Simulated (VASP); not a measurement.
# A VASP study of BaY (PW91): structure first, properties next, part 5 of 8

What structure does BaY take at this level, and what are its properties? The cell is invented: other elements were put on sites of a known structure type. It may not be a known or stable phase.

VASP 6.6.1, plane waves and PAW; the level of theory is named at each step.

Still holding for the runs below: The k-mesh is coarse for a metal.

So far. Step 6 (Band structure (PW91)): There is no gap at this level. Step 7 (Density of states (PW91)): The finer mesh and the other smearing move the Fermi level by +0.01 eV from the 5×5×5 run, a small shift, which tests the Fermi level alone. Of the states within 0.3 eV of the Fermi level, the largest shares in the PAW spheres are Y d 29 %, Ba d 11 % and Y p 7 %. The rest lies in smaller channels or between the spheres.

### 8. Band structure (PW91 + SOC)

This step: PW91, spin-orbit coupling; plane waves and PAW (Ba_sv, Y_sv); invented cell (VASP 6.6.1).

The mesh alone shows little of the dispersion and can miss band extrema, so KPOINTS_OPT adds a path through the symmetry points after the self-consistent cycle. Spin-orbit coupling needs spinors and the noncollinear program, where each band holds one electron.

File INCAR:

```
SYSTEM = BaY
PREC = Accurate
ENCUT = 400
EDIFF = 1E-06
NELM = 100
ISMEAR = 1
SIGMA = 0.2
LREAL = .FALSE.
ALGO = Normal
GGA = 91
LNONCOLLINEAR = .TRUE.
MAGMOM = 0 0 0 0 0 0 0 0 0 0 0 0
NBANDS = 54
GGA_COMPAT = .FALSE.
LASPH = .TRUE.
LSORBIT = .TRUE.
LMAXMIX = 4
LORBIT = 11
LWAVE = .FALSE.
LCHARG = .FALSE.
KPAR = 2
```

File POSCAR:

```
BaY
1.0
    5.4572138773      0.0000000000      0.0000000000
    0.0000000000      5.4572138773      0.0000000000
    0.0000000000      0.0000000000      5.7319970692
Ba Y
2 2
Direct
    0.5000000000      0.0000000000      0.4995906171
    0.0000000000      0.5000000000      0.5004093829
    0.0000000000      0.0000000000      0.0000000000
    0.5000000000      0.5000000000      0.0000000000
```

File KPOINTS:

```
Automatic mesh
0
Gamma
4 4 4
0 0 0
```

File KPOINTS_OPT:

```
Line mode
16
Line-mode
Reciprocal
  0.00000000   0.00000000   0.00000000 GAMMA
  0.00000000   0.50000000   0.00000000 X

  0.00000000   0.50000000   0.00000000 X
  0.50000000   0.50000000   0.00000000 M

  0.50000000   0.50000000   0.00000000 M
  0.00000000   0.00000000   0.00000000 GAMMA

  0.00000000   0.00000000   0.00000000 GAMMA
  0.00000000   0.00000000   0.50000000 Z

  0.00000000   0.00000000   0.50000000 Z
  0.00000000   0.50000000   0.50000000 R

  0.00000000   0.50000000   0.50000000 R
  0.50000000   0.50000000   0.50000000 A

  0.50000000   0.50000000   0.50000000 A
  0.00000000   0.00000000   0.50000000 Z

  0.00000000   0.50000000   0.00000000 X
  0.00000000   0.50000000   0.50000000 R

  0.50000000   0.50000000   0.00000000 M
  0.50000000   0.50000000   0.50000000 A
```

Potentials, in the order of the species: Ba_sv and Y_sv (PBE family, release 64).

Started as:

```
$ mpirun -np 2 vasp_ncl
```

What it wrote:

```text
[... set-up lines as in an earlier step ...]
 entering main loop
       N       E                     dE             d eps       ncg     rms          rms(c)
DAV:   1     0.268826807949E+03    0.26883E+03   -0.16785E+04  1944   0.115E+03
DAV:   2     0.959876381925E+01   -0.25923E+03   -0.25237E+03  2380   0.295E+02
DAV:   3    -0.155370801089E+02   -0.25136E+02   -0.24302E+02  2946   0.680E+01
DAV:   4    -0.177441603835E+02   -0.22071E+01   -0.21849E+01  3160   0.177E+01
DAV:   5    -0.178477841330E+02   -0.10362E+00   -0.10339E+00  2698   0.305E+00    0.221E+01
DAV:   6    -0.158996220634E+02    0.19482E+01   -0.69163E+00  2532   0.679E+00    0.159E+01
DAV:   7    -0.159071306695E+02   -0.75086E-02   -0.11658E+00  2638   0.312E+00    0.821E+00
DAV:   8    -0.159223954727E+02   -0.15265E-01   -0.10368E-01  2544   0.167E+00    0.242E+00
DAV:   9    -0.159232332806E+02   -0.83781E-03   -0.12925E-02  2622   0.399E-01    0.715E-01
DAV:  10    -0.159225751024E+02    0.65818E-03   -0.26474E-03  2394   0.287E-01    0.212E-01
DAV:  11    -0.159224758821E+02    0.99220E-04   -0.12087E-03  2598   0.143E-01    0.583E-02
DAV:  12    -0.159224710304E+02    0.48517E-05   -0.11818E-04  2618   0.495E-02    0.215E-02
DAV:  13    -0.159224734556E+02   -0.24252E-05   -0.58274E-06  2338   0.919E-03    0.124E-02
DAV:  14    -0.159224745748E+02   -0.11192E-05   -0.10349E-06  1748   0.478E-03    0.830E-03
DAV:  15    -0.159224745005E+02    0.74254E-07   -0.12355E-06  1800   0.538E-03
   1 F= -.15922475E+02 E0= -.15918736E+02  d E =-.112141E-01  mag=    -0.0000     0.0000    -0.0000
 Start KPOINTS_OPT (optional k-point list driver)
k-point batch [1-18\144]
       N       E                     dE             ncg
DAV:   1    -0.624765269701E+04   -0.11276E+05     1968
DAV:   2    -0.109173149220E+05   -0.46697E+04     2508
DAV:   3    -0.113360950397E+05   -0.41878E+03     2912
DAV:   4    -0.113715147734E+05   -0.35420E+02     3072
DAV:   5    -0.113736243622E+05   -0.21096E+01     2824
DAV:   6    -0.113737032309E+05   -0.78869E-01     3068
DAV:   7    -0.113737067099E+05   -0.34790E-02     2832
DAV:   8    -0.113737068963E+05   -0.18638E-03     2242
DAV:   9    -0.113737069095E+05   -0.13194E-04     2242
DAV:  10    -0.113737069105E+05   -0.10184E-05     1802
DAV:  11    -0.113737069106E+05   -0.99259E-07     1550
[...]
k-point batch [127-144\144]
       N       E                     dE             ncg
DAV:   1    -0.612184593630E+04   -0.23231E+05     1960
DAV:   2    -0.108127564484E+05   -0.46909E+04     2498
DAV:   3    -0.112575263954E+05   -0.44477E+03     2988
DAV:   4    -0.112986312209E+05   -0.41105E+02     3070
DAV:   5    -0.113010602971E+05   -0.24291E+01     2856
DAV:   6    -0.113011403644E+05   -0.80067E-01     3072
DAV:   7    -0.113011444635E+05   -0.40991E-02     2856
DAV:   8    -0.113011447079E+05   -0.24441E-03     2208
DAV:   9    -0.113011447248E+05   -0.16907E-04     2256
DAV:  10    -0.113011447272E+05   -0.23499E-05     1896
DAV:  11    -0.113011447280E+05   -0.81669E-06     1752
```

Wall time 21 min (2 MPI ranks of AMD EPYC 7R43, shared host); peak memory 1.1 GiB.

OUTCAR, selected parts (step 8):

```text
   k-points           NKPTS =     18   k-points in BZ     NKDIM =     18   number of bands    NBANDS=     54

   NELECT =      42.0000    total number of electrons

 E-fermi :   2.5107

 k-point     1 :       0.0000    0.0000    0.0000
  band No.  band energies     occupation
    ...
     42       1.8894      1.00005
     43       1.8907      1.00005
     44       1.8907      1.00005
     45       1.9753      1.00051
     46       1.9753      1.00051
     47       4.1497     -0.00000
     48       4.1497     -0.00000
     49       4.2026     -0.00000
     50       4.2026     -0.00000
     51       4.2556     -0.00000
    ...

  Total        0.0833389      0.0833389     -0.1963588      0.0000000     -0.0000000      0.0000000
  in kB        0.7821863      0.7821863     -1.8429478      0.0000000     -0.0000000      0.0000000
  external PRESSURE =      -0.0928584 kB  Pullay stress =       0.0000000 kB

 POSITION                                       TOTAL-FORCE (eV/Angst)
 -----------------------------------------------------------------------------------
      2.72861      0.00000      2.86365         0.000000      0.000000      0.002600
      0.00000      2.72861      2.86835         0.000000      0.000000     -0.002600
      0.00000      0.00000      0.00000         0.000000     -0.000000      0.000000
      2.72861      2.72861      0.00000        -0.000000      0.000000      0.000000
 -----------------------------------------------------------------------------------
    total drift:                                0.000000      0.000000      0.000000

  FREE ENERGIE OF THE ION-ELECTRON SYSTEM (eV)
  ---------------------------------------------------
  free  energy   TOTEN  =       -15.9224745005 eV

  energy  without entropy=      -15.9112604308  energy(sigma->0) =      -15.91873648

 Spin-Orbit-Coupling matrix elements
 Ion:    1  E_soc:     -0.4094337
 Ion:    2  E_soc:     -0.4094337
 Ion:    3  E_soc:     -0.0973642
 Ion:    4  E_soc:     -0.0973642

 magnetization (x)
# of ion       s       p       d       f       tot
--------------------------------------------------
    1       -0.000  -0.000  -0.000   0.000  -0.000
    2        0.000  -0.000  -0.000   0.000  -0.000
    3        0.000   0.000   0.000  -0.000  -0.000
    4        0.000   0.000   0.000   0.000   0.000
--------------------------------------------------
tot          0.000  -0.000  -0.000  -0.000  -0.000

 magnetization (y)
# of ion       s       p       d       f       tot
--------------------------------------------------
    1        0.000   0.000   0.000   0.000   0.000
    2        0.000   0.000   0.000   0.000   0.000
    3        0.000   0.000   0.000   0.000   0.000
    4       -0.000  -0.000   0.000   0.000  -0.000
--------------------------------------------------
tot         -0.000   0.000   0.000   0.000  -0.000

 magnetization (z)
# of ion       s       p       d       f       tot
--------------------------------------------------
    1        0.000   0.000   0.000   0.000   0.000
    2       -0.000   0.000   0.000   0.000  -0.000
    3       -0.000  -0.000   0.000  -0.000   0.000
    4        0.000   0.000  -0.000   0.000  -0.000
--------------------------------------------------
tot         -0.000  -0.000   0.000   0.000  -0.000

[... 7 parts as in an earlier step ...]

[... 9 further parts left out ...]
```

LASPH is switched on together with spin-orbit coupling, so the change from the scalar run holds both.

Numbers from this step:

```yaml
scf_cycles: 15
bands: 54
irreducible_k_points: 18
free_energy_toten: -15.92 eV
energy_at_zero_smearing: -15.92 eV
fermi_energy: 2.511 eV
pressure: -0.009286 GPa
```

On-site spin-orbit energy by atom:

```csv
atom,on-site spin-orbit energy (eV)
Ba1,-0.409
Ba2,-0.409
Y3,-0.097
Y4,-0.097
```

The electronic bands at the labelled points (eV, zero at the Fermi level; # counts the bands kept):

```csv
point,#7,#8,#9,#10,#11,#12,#13,#14
Γ,-1.08,-1.08,-0.62,-0.62,-0.62,-0.62,-0.54,-0.54
0.47 of the way,-0.86,-0.86,-0.41,-0.41,-0.37,-0.37,-0.27,-0.27
X,-0.30,-0.30,0.30,0.30,0.30,0.30,0.44,0.44
0.47 of the way,-0.08,-0.08,0.13,0.13,0.13,0.13,0.28,0.28
M,-0.84,-0.84,0.26,0.26,0.26,0.26,0.55,0.55
0.47 of the way,-0.47,-0.47,-0.20,-0.20,-0.01,-0.01,0.00,0.00
Γ,-1.08,-1.08,-0.62,-0.62,-0.62,-0.62,-0.54,-0.54
0.47 of the way,-0.77,-0.77,-0.37,-0.37,-0.37,-0.37,-0.37,-0.37
Z,-0.28,-0.28,0.00,0.00,0.27,0.27,0.32,0.32
0.47 of the way,-0.31,-0.31,0.01,0.01,0.07,0.07,0.30,0.30
R,-0.34,-0.34,0.24,0.24,0.24,0.24,0.57,0.57
0.53 of the way,-0.71,-0.71,0.42,0.42,0.42,0.42,1.01,1.01
A,-0.94,-0.94,0.75,0.75,0.75,0.75,0.98,0.98
0.47 of the way,-0.21,-0.21,0.18,0.18,0.21,0.21,0.30,0.30
Z,-0.28,-0.28,0.00,0.00,0.27,0.27,0.32,0.32
jump to X,-0.30,-0.30,0.30,0.30,0.30,0.30,0.44,0.44
0.53 of the way,-0.03,-0.03,0.06,0.06,0.06,0.06,0.25,0.25
R,-0.34,-0.34,0.24,0.24,0.24,0.24,0.57,0.57
jump to M,-0.84,-0.84,0.26,0.26,0.26,0.26,0.55,0.55
0.47 of the way,-0.87,-0.87,0.54,0.54,0.54,0.54,0.76,0.76
A,-0.94,-0.94,0.75,0.75,0.75,0.75,0.98,0.98
```

Of the projections kept (Ba, Y), the largest for each band there; the rest of the weight can lie on other orbitals:

```csv
point,#7,#8,#9,#10,#11,#12,#13,#14
Γ,Y 0.82,Y 0.82,Y 0.65,Y 0.65,Y 0.66,Y 0.66,Y 0.71,Y 0.71
X,Y 0.66,Y 0.66,Y 0.71,Y 0.71,Y 0.71,Y 0.71,Y 0.70,Y 0.70
M,Y 0.63,Y 0.63,Ba 0.65,Ba 0.65,Ba 0.65,Ba 0.65,Y 0.93,Y 0.93
Γ,Y 0.82,Y 0.82,Y 0.65,Y 0.65,Y 0.66,Y 0.66,Y 0.71,Y 0.71
Z,Y 0.93,Y 0.93,Y 1.00,Y 1.00,Ba 0.53,Ba 0.53,Ba 0.57,Ba 0.57
R,Y 0.67,Y 0.67,Y 0.80,Y 0.80,Y 0.80,Y 0.80,Y 0.85,Y 0.85
```

There is no gap at this level.

(Continued in part 6 of 8.)

[Lines on the potential files, build, host, timing and source positions are cut from VASP's logs without a mark.]

[Logs are printed without paths, hosts, clocks, repeated set-up lines and the standing remarks that a program may print on its own settings, such as how far it seeks lower states.]

[Hosts, paths, dates, database ids (printed as entryN), source tags and the programs' standing remarks are cut or masked in the printed files.]

[A measured line is paired with the nearest computed mode of its activity, which favours agreement.]

[In band tables of VASP the shares of atoms and orbitals are scaled to a sum of 1 inside the atoms' spheres.]
